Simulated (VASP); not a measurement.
All values below come from PBEsol GGA, VASP's PBE PAW potentials (set 64) (plane waves; VASP).

A VASP calculation is set up with these files.

### INCAR
```
! general
SYSTEM   =  LaSi3Ir
PREC     =  Accurate
ENCUT    =  300
LREAL    =  .FALSE.
LASPH    =  .TRUE.

! electronic loop
EDIFF    =  1E-6
NELM     =  100
ALGO     =  Normal
LMAXMIX  =  6

! smearing
ISMEAR   =  0
SIGMA    =  0.1

! functional
GGA      =  PS

! ions
ISIF     =  2

! output
LWAVE    =  .FALSE.
LCHARG   =  .FALSE.
```

### POSCAR
```
LaSi3Ir
4.99280
 -0.4342096619   0.4342096619   1.0000000000
  0.4342096619  -0.4342096619   1.0000000000
  0.4342096619   0.4342096619  -1.0000000000
La Si Ir
1 3 1
Cartesian
  0.0000000000  -0.0000000000   0.0029200000
  0.4342096619   0.0000000000   0.4757000000
  0.0000000000   0.4342096619   0.4757000000
  0.0000000000  -0.0000000000   1.1749200000
 -0.0000000000   0.0000000000   0.6917600000
```

File KPOINTS:
```
Automatic mesh
0
Gamma
9 9 9
0 0 0
```

POTCAR, in this order: La Si Ir (PBE.64 set). Program: vasp_std.

What VASP printed:

### OSZICAR
```
       N       E                     dE             d eps       ncg     rms          rms(c)
DAV:   1     0.193049662549E+03    0.19305E+03   -0.84793E+03  3016   0.126E+03
DAV:   2     0.931526242025E+01   -0.18373E+03   -0.17375E+03  3704   0.278E+02
DAV:   3    -0.341036872496E+02   -0.43419E+02   -0.41855E+02  4388   0.116E+02
DAV:   4    -0.377701792486E+02   -0.36665E+01   -0.34715E+01  5568   0.362E+01
DAV:   5    -0.380269602099E+02   -0.25678E+00   -0.24455E+00  4644   0.872E+00    0.151E+01
DAV:   6    -0.374390326087E+02    0.58793E+00   -0.14708E+01  5176   0.303E+01    0.466E+00
DAV:   7    -0.369651187837E+02    0.47391E+00   -0.46124E+00  5232   0.198E+01    0.399E+00
DAV:   8    -0.369020833888E+02    0.63035E-01   -0.35789E-01  4520   0.446E+00    0.899E-01
DAV:   9    -0.368909146397E+02    0.11169E-01   -0.12163E-01  5232   0.308E+00    0.398E-01
DAV:  10    -0.368898357331E+02    0.10789E-02   -0.10572E-02  4416   0.926E-01    0.106E-01
DAV:  11    -0.368899876213E+02   -0.15189E-03   -0.15868E-03  5336   0.336E-01    0.696E-02
DAV:  12    -0.368900148608E+02   -0.27240E-04   -0.19681E-04  5352   0.985E-02    0.189E-02
DAV:  13    -0.368900175594E+02   -0.26986E-05   -0.26531E-05  4760   0.347E-02    0.977E-03
DAV:  14    -0.368900197703E+02   -0.22109E-05   -0.13351E-05  4976   0.220E-02    0.468E-03
DAV:  15    -0.368900200042E+02   -0.23391E-06   -0.14243E-06  3032   0.114E-02
   1 F= -.36890020E+02 E0= -.36886538E+02  d E =-.696473E-02
```

### OUTCAR
```
------------------------ aborting loop because EDIFF is reached ----------------------------------------
  FORCE on cell =-STRESS in cart. coord.  units (eV):
  Direction    XX          YY          ZZ          XY          YZ          ZX
  --------------------------------------------------------------------------------------
  Total       -4.0687068     -4.0687068     -4.3375179      0.0000000      0.0000000      0.0000000
  in kB      -69.4505221    -69.4505221    -74.0389743      0.0000000      0.0000000      0.0000000
  external PRESSURE =     -70.9800062 kB  Pullay stress =       0.0000000 kB
  volume of cell :       93.86
      direct lattice vectors                 reciprocal lattice vectors
    -2.167922000  2.167922000  4.992800000     0.000000000  0.230635604  0.100144208
     2.167922000 -2.167922000  4.992800000     0.230635604  0.000000000  0.100144208
     2.167922000  2.167922000 -4.992800000     0.230635604  0.230635604  0.000000000
 POSITION                                       TOTAL-FORCE (eV/Angst)
 -----------------------------------------------------------------------------------
      0.00000      0.00000      0.01458         0.000000      0.000000      0.041498
      2.16792      0.00000      2.37507        -0.000000      0.000000      0.160734
      0.00000      2.16792      2.37507         0.000000     -0.000000      0.160734
      0.00000      0.00000      5.86614        -0.000000     -0.000000     -0.207966
      0.00000      0.00000      3.45382         0.000000      0.000000     -0.154999
 -----------------------------------------------------------------------------------
    total drift:                                0.000000      0.000000     -0.000280
  FREE ENERGIE OF THE ION-ELECTRON SYSTEM (eV)
  ---------------------------------------------------
  free  energy   TOTEN  =       -36.8900200042 eV

  energy  without entropy=      -36.8830552731  energy(sigma->0) =      -36.88653764
```
(Selected blocks of OUTCAR.)

At this cut-off the stress carries a Pulay error, which pulls relaxed volumes low.

The structure comes from a computed database's LaSi3Ir entry (I4mm); how it stands against other phases isn't given here. The cell was not relaxed at this level.
